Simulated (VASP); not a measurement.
Given:

```
Lu
1.0
    3.49264     0.00000     0.00000
   -1.74632     3.02471     0.00000
    0.00000     0.00000    11.23759
Lu
4
Cartesian
 -0.05770  -0.04781  -0.00471
 -0.02539  -0.00769   5.69124
  0.07006   2.03303   2.77626
  1.75935   1.04717   8.39358
```

All values below come from PBE GGA, VASP's PBE PAW potentials (set 64) (plane waves; VASP 6.6.1). Numerical set-up: 300 eV cut-off, 5×5×2 Γ-centred mesh, Gaussian smearing of 0.10 eV, potentials Lu_3.

At this cut-off the stress carries a Pulay error, which pulls relaxed volumes low.

**Question.** Give the force on each atom (eV/Å).

**Answer.** 
| atom | Fx | Fy | Fz |
|---|---|---|---|
| Lu1 | 0.136 | 0.099 | -0.168 |
| Lu2 | 0.090 | 0.060 | -0.367 |
| Lu3 | -0.144 | -0.064 | 0.242 |
| Lu4 | -0.081 | -0.094 | 0.293 |

**Question.** Give the stress tensor in GPa (positive for a compressed cell).

**Answer.** 
```
-0.40   0.05  -0.10
 0.05  -0.24  -0.05
-0.10  -0.05  -0.49
```
The pressure is its mean diagonal, -0.38 GPa.

The structure was generated: Lu was put into an ordered model structure, which need not be its known phase. The cell was not relaxed at this level, atoms are displaced from their ideal sites. The k-mesh is coarse (spacing up to 0.42 per Å, 2π included), so the numbers may not be converged in it.
